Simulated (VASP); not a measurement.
# CaTlBr3 (Cmmm) in VASP: single point with HSE06

Aim: the single point of CaTlBr3 with HSE06.

Program: VASP 6.6.1. These are calculated values, not measurements. Logs are shortened: lines on timing, memory, paths and dates and some standing lists are left out, and cuts for length are marked.

## (1) The cell of the first run

It takes space group Cmmm (No. 65, orthorhombic). The conventional cell has a = 7.924 Å, b = 8.003 Å, c = 5.631 Å, α = 90.00°, β = 90.00°, γ = 90.00°. Tl (site symmetry mmm) has 12 Br at 3.96 to 4.00 Å and 8 Ca at 4.86 to 4.89 Å within 5.2 Å. Within 3.7 Å of Ca (site symmetry mmm) lie 6 Br at 2.82 Å. Within 3.7 Å of Br (site symmetry mmm) lie 2 Ca at 2.82 Å. Within 3.7 Å of Br (site symmetry 2/m) lie 2 Ca at 2.82 Å.

## (2) Single point, HSE06 (shear xy strain -1.0%)

Input file POSCAR:

```
CaTlBr3
1.0
    5.6310499822     -0.0281552499      0.0000000000
   -0.0281552499      5.6310499822      0.0000000000
    0.0000000000      0.0000000000      5.6310499822
Tl Ca Br
1 1 3
Direct
    0.0000000000      0.0000000000      0.0000000000
    0.5000000000      0.5000000000      0.5000000000
    0.5000000000      0.5000000000      0.0000000000
    0.5000000000      0.0000000000      0.5000000000
    0.0000000000      0.5000000000      0.5000000000
```

Input file INCAR.step1:

```
PREC     = Accurate       # precision mode
ENCUT    = 520            # plane-wave cutoff, eV
EDIFF    = 1E-5           # SCF threshold, eV
ISMEAR   = 0              # smearing method
SIGMA    = 0.01           # smearing width, eV
LREAL    = F              # projectors in reciprocal space
LASPH    = T              # aspherical terms in the spheres
NELM     = 100            # most SCF steps
ALGO     = Normal         # electronic algorithm
ISIF     = 2              # what is computed and relaxed
LWAVE    = T              # write WAVECAR
LCHARG   = F              # write CHGCAR
GGA      = PE             # functional
NBANDS   = 30             # bands
KPAR     = 4
```

Input file INCAR.step2:

```
PREC     = Accurate       # precision mode
ENCUT    = 520            # plane-wave cutoff, eV
EDIFF    = 1E-6           # SCF threshold, eV
ISMEAR   = 0              # smearing method
SIGMA    = 0.01           # smearing width, eV
LREAL    = F              # projectors in reciprocal space
LASPH    = T              # aspherical terms in the spheres
NELM     = 100            # most SCF steps
ALGO     = Normal         # electronic algorithm
ISIF     = 2              # what is computed and relaxed
LWAVE    = F              # write WAVECAR
LCHARG   = F              # write CHGCAR
GGA      = PE             # functional
LHFCALC  = T              # exact exchange
HFSCREEN = 0.2079         # screening, 1/A
PRECFOCK = Fast         
ISTART   = 1            
NBANDS   = 30             # bands
KPAR     = 4
```

Input file KPOINTS:

```
regular mesh
0
Gamma
  4 4 4
```

Potentials or basis: VASP PAW PBE potentials, release 64 (Tl_d, Ca_sv, Br).

Command:

```console
$ cat potpaw_PBE.64/Tl_d/POTCAR potpaw_PBE.64/Ca_sv/POTCAR potpaw_PBE.64/Br/POTCAR > POTCAR
$ cp INCAR.step1 INCAR
$ mpirun -np 4 vasp_std > vasp.out
$ cp INCAR.step2 INCAR
$ mpirun -np 4 vasp_std > vasp.out
```

OUTCAR:

```text
PREC = Accurate
   ENCUT = 520
   EDIFF = 1E-6
   ISMEAR = 0
   LREAL = F
   LASPH = T
   NELM = 100
   ISIF = 2
   GGA = PE
   LHFCALC = T
   HFSCREEN = 0.2079
   PRECFOCK = Fast
   ISTART = 1

 ion  position               nearest neighbor table
   1  0.000  0.000  0.000-
   2  0.500  0.500  0.500-   3 2.82   3 2.82   5 2.82   4 2.82   4 2.82   5 2.82
   3  0.500  0.500  0.000-   2 2.82   2 2.82
   4  0.500  0.000  0.500-   2 2.82   2 2.82
   5  0.000  0.500  0.500-   2 2.82   2 2.82

  LATTYP: Found a base centered orthorhombic cell.
 ALAT       =     7.9236897190
 B/A-ratio  =     1.0100502513
 C/A-ratio  =     0.7106600816

  Lattice vectors:

 A1 = (   5.6310499822,  -0.0281552499,   0.0000000000)
 A2 = (  -0.0281552499,   5.6310499822,   0.0000000000)
 A3 = (   0.0000000000,   0.0000000000,   5.6310499822)

Analysis of symmetry for initial positions (statically):
=====================================================================
 Subroutine PRICEL returns:
 Original cell was already a primitive cell.

 Routine SETGRP: Setting up the symmetry group for a
 base centered orthorhombic supercell.

 Subroutine GETGRP returns: Found  8 space group operations
 (whereof  8 operations were pure point group operations)
 out of a pool of  8 trial point group operations.

The static configuration has the point symmetry D_2h.

Analysis of symmetry for dynamics (positions and initial velocities):
=====================================================================
 Subroutine PRICEL returns:
 Original cell was already a primitive cell.

 Routine SETGRP: Setting up the symmetry group for a
 base centered orthorhombic supercell.

 Subroutine GETGRP returns: Found  8 space group operations
 (whereof  8 operations were pure point group operations)
 out of a pool of  8 trial point group operations.

The dynamic configuration has the point symmetry D_2h.

 Subroutine INISYM returns: Found  8 space group operations
 (whereof  8 operations are pure point group operations),
 and found     1 'primitive' translations

----------------------------------------------------------------------------------------

                                     Primitive cell

  volume of cell :     178.5489

  direct lattice vectors                    reciprocal lattice vectors
     5.631049982 -0.028155250  0.000000000     0.177591214  0.000887956  0.000000000
    -0.028155250  5.631049982  0.000000000     0.000887956  0.177591214  0.000000000
     0.000000000  0.000000000  5.631049982     0.000000000  0.000000000  0.177586774

  length of vectors
     5.631120370  5.631120370  5.631049982     0.177593434  0.177593434  0.177586774

  position of ions in fractional coordinates (direct lattice)
     0.000000000  0.000000000  0.000000000
     0.500000000  0.500000000  0.500000000
     0.500000000  0.500000000  0.000000000
     0.500000000  0.000000000  0.500000000
     0.000000000  0.500000000  0.500000000

  ion indices of the primitive-cell ions
   primitive index   ion index
                 1           1
                 2           2
                 3           3
                 4           4
                 5           5

----------------------------------------------------------------------------------------

 KPOINTS: regular mesh

Automatic generation of k-mesh.
 Grid dimensions read from file:
 generate k-points for:    4    4    4

 Generating k-lattice:

  Cartesian coordinates                     Fractional coordinates (reciprocal lattice)
     0.044397803  0.000221989  0.000000000     0.250000000  0.000000000  0.000000000
     0.000221989  0.044397803  0.000000000     0.000000000  0.250000000  0.000000000
     0.000000000  0.000000000  0.044396693     0.000000000  0.000000000  0.250000000

  Length of vectors
     0.044398358  0.044398358  0.044396693

  Shift w.r.t. Gamma in fractional coordinates (k-lattice)
     0.000000000  0.000000000  0.000000000

 Subroutine IBZKPT returns following result:
 ===========================================

 Found     21 irreducible k-points:

 Following reciprocal coordinates:
            Coordinates               Weight
  0.000000  0.000000  0.000000      1.000000
  0.250000  0.000000  0.000000      4.000000
  0.500000  0.000000  0.000000      2.000000
  0.250000  0.250000  0.000000      2.000000
  0.500000  0.250000  0.000000      4.000000
 -0.250000  0.250000  0.000000      2.000000
[... 13 lines left out ...]
 -0.250000  0.250000  0.500000      2.000000
  0.500000  0.500000  0.500000      1.000000
   k-points           NKPTS =     21   k-points in BZ     NKDIM =     64   number of bands    NBANDS=     30
   number of dos      NEDOS =    301   number of ions     NIONS =      5
   total plane-waves  NPLWV =  74088
   dimension x,y,z NGX =    42 NGY =   42 NGZ =   42
   dimension x,y,z NGXF=    84 NGYF=   84 NGZF=   84
   ions per type =               1   1   3
   NGX,Y,Z   is equivalent  to a cutoff of  12.40, 12.40, 12.40 a.u.
   NGXF,Y,Z  is equivalent  to a cutoff of  24.80, 24.80, 24.80 a.u.
 SYSTEM =  unknown system
   PREC   = accura    normal or accurate (medium, high low for compatibility)
   ISTART =      1    job   : 0-new  1-cont  2-samecut
   ICHARG =      0    charge: 1-file 2-atom 10-const
   ISPIN  =      1    spin polarized calculation?
   LNONCOLLINEAR =      F non collinear calculations
   LSORBIT =      F    spin-orbit coupling
   LASPH  =      T    aspherical Exc in radial PAW
   ENCUT  =  520.0 eV  38.22 Ry    6.18 a.u.  10.47 10.47 10.47*2*pi/ulx,y,z
   NELM   =    100;   NELMIN=  2; NELMDL=  0     # of ELM steps
   EDIFF  = 0.1E-05   stopping-criterion for ELM
   LREAL  =      F    real-space projection
   EDIFFG = 0.1E-04   stopping-criterion for IOM
   NSW    =      0    number of steps for IOM
   IBRION =     -1    ionic relax: 0-MD 1-quasi-New 2-CG
   NFREE  =      0    steps in history (QN), initial steepest desc. (CG)
   ISIF   =      2    stress and relaxation
   ISYM   =      3    0-nonsym 1-usesym 2-fastsym
   POTIM  = 0.5000    time-step for ionic-motion
   TEBEG  =    0.0;   TEEND  =   0.0 temperature during run
   PSTRESS=    0.0 pullay stress
   NELECT =      44.0000    total number of electrons
   NUPDOWN=      -1.0000    fix difference up-down
   EMIN   =  10.00;   EMAX   =-10.00  energy-range for DOS
   EFERMI =   0.00;   METHOD = LEGACY
   ISMEAR =     0;   SIGMA  =   0.01  broadening in eV -4-tet -1-fermi 0-gaus
   EFERMI_NEDOS =   21; number of points for ismear=-14 and -15
   IALGO  =     38    algorithm
   IMIX   =      1    mixing-type and parameters
     AMIX     =   0.40;   BMIX     =  1.00
     AMIX_MAG =   1.60;   BMIX_MAG =  1.00
  volume/ion in A,a.u.               =      35.71       240.98
  Fermi-wavevector in a.u.,A,eV,Ry     =   1.026376  1.939570 14.333035  1.053448
  Thomas-Fermi vector in A             =   2.160266
   LORBIT       =      0    0 simple, 1 ext, 2 COOP (PROOUT), +10 PAW based schemes
   GGA     = PE    functional components
   LHFCALC =     T    Hartree Fock is set to
   PRECFOCK=fast      Normal, Fast or Accurate (Low or Medium for compatibility)
   ENCUT4O =  -1.0   cutoff for four orbital integrals eV
   NKREDX  =     1    reduce k-point grid by
   NKREDY  =     1    reduce k-point grid by
   NKREDZ  =     1    reduce k-point grid by
   AEXX    =    0.2500 exact exchange contribution
   HFSCREEN=    0.2079 screening length (either q_TF or 0.3 A-1)
   HFSCREENC=   0.2079 screening length for correlation (either q_TF or 0.3 A-1)
   ENCUTFOCK=  -1.0 apply spherical cutoff to Coloumb kernel
   IVDW    =     0    specifies the selected vdW correction
   LEPSILON=     F    determine dielectric tensor
   LRPA    =     F    only Hartree local field effects (RPA)
 non-spin polarized calculation
 Gauss-broadening in eV      SIGMA  =   0.01
  energy-cutoff  :      520.00
  volume of cell :      178.55
 maximum number of plane-waves:      4833
 NGX is ok and might be reduce to    42
  NGX = 24; NGY = 24; NGZ = 24

 number of electron      43.9999993 magnetization

 Free energy of the ion-electron system (eV)
  ---------------------------------------------------
  ext. energy  EPLUGINS =         0.00000000
  ---------------------------------------------------
  free energy    TOTEN  =       -19.48111224 eV

  energy without entropy =      -19.48111224  energy(sigma->0) =      -19.48111224

 E-fermi :  -0.7210     XC(G=0):  -6.5928

 val. band max:       -0.8268882369   @ k =   0.5000   0.5000   0.5000
 cond. band min:       3.5186159762   @ k =   0.0000   0.0000   0.5000
 fundamental gap:      4.3455042131
 Fermi energy:        -0.7210370971

 k-point     1 :       0.0000    0.0000    0.0000
  band No.  band energies     occupation
      1     -42.5522      2.00000
      2     -22.1421      2.00000
      3     -22.1411      2.00000
      4     -22.1401      2.00000
      5     -15.0867      2.00000
      6     -14.6701      2.00000
[... 22 lines left out ...]
     29       6.2785      0.00000
     30       6.9620      0.00000

 k-point     2 :       0.2500    0.0000    0.0000
  band No.  band energies     occupation
      1     -42.5522      2.00000
      2     -22.1539      2.00000
      3     -22.1408      2.00000
      4     -22.1407      2.00000
      5     -15.0176      2.00000
      6     -14.6684      2.00000
[... 22 lines left out ...]
     29       6.7582      0.00000
     30       6.9875      0.00000

 k-point     3 :       0.5000    0.0000    0.0000
  band No.  band energies     occupation
      1     -42.5521      2.00000
      2     -22.1664      2.00000
      3     -22.1406      2.00000
      4     -22.1405      2.00000
      5     -14.9458      2.00000
      6     -14.6689      2.00000
[... 583 lines left out ...]
     29       7.6486      0.00000
     30       7.9342      0.00000

 k-point    21 :       0.5000    0.5000    0.5000
  band No.  band energies     occupation
      1     -42.5521      2.00000
      2     -22.1658      2.00000
      3     -22.1652      2.00000
      4     -22.1644      2.00000
      5     -14.6636      2.00000
      6     -14.6589      2.00000
[... 22 lines left out ...]
     29       7.6688      0.00000
     30       7.6752      0.00000

------------------------ aborting loop because EDIFF is reached ----------------------------------------

  FORCE on cell =-STRESS in cart. coord.  units (eV):
  Direction    XX          YY          ZZ          XY          YZ          ZX
  --------------------------------------------------------------------------------------
  -------------------------------------------------------------------------------------
  Total        0.6226616      0.6226616      0.6223137      0.0682491      0.0000000      0.0000000
  in kB        5.5873431      5.5873431      5.5842214      0.6124215      0.0000000      0.0000000
  external PRESSURE =       5.5863026 kB  Pullay stress =       0.0000000 kB

 VOLUME and BASIS-vectors are now :
 -----------------------------------------------------------------------------
  energy-cutoff  :      520.00
  volume of cell :      178.55
      direct lattice vectors                 reciprocal lattice vectors
     5.631049982 -0.028155250  0.000000000     0.177591214  0.000887956  0.000000000
    -0.028155250  5.631049982  0.000000000     0.000887956  0.177591214  0.000000000
     0.000000000  0.000000000  5.631049982     0.000000000  0.000000000  0.177586774

 POSITION                                       TOTAL-FORCE (eV/Angst)
 -----------------------------------------------------------------------------------
      0.00000      0.00000      0.00000         0.000000      0.000000      0.000000
      2.80145      2.80145      2.81552        -0.000000      0.000000      0.000000
      2.80145      2.80145      0.00000         0.000000      0.000000      0.000000
      2.81552     -0.01408      2.81552        -0.000000      0.000000      0.000000
     -0.01408      2.81552      2.81552         0.000000      0.000000      0.000000
 -----------------------------------------------------------------------------------
    total drift:                                0.000005      0.000005      0.000000

  FREE ENERGIE OF THE ION-ELECTRON SYSTEM (eV)
  ---------------------------------------------------
  free  energy   TOTEN  =       -19.4811122373 eV

  energy  without entropy=      -19.4811122373  energy(sigma->0) =      -19.48111224
```

Wall time 17 min (4 MPI ranks of AMD EPYC 9R45 (Zen 5), shared host); peak memory 0.47 GiB.

Results:

```yaml
Free_energy: -19.4811 eV
Pressure: 0.6 GPa
Band_gap_on_the_k_mesh: 4.35 eV (least direct gap 4.75 eV)
```

Stress tensor (GPa, compression positive):
```
0.56 0.06 0.00
0.06 0.56 0.00
0.00 0.00 0.56
```

Caveat: the cell differs from its parent crystal (shear xy strain -1.0%); the PAW data sets were made with another functional, which shifts forces and pressure a little; spin-orbit coupling is left out, which moves the levels of the heavy elements.
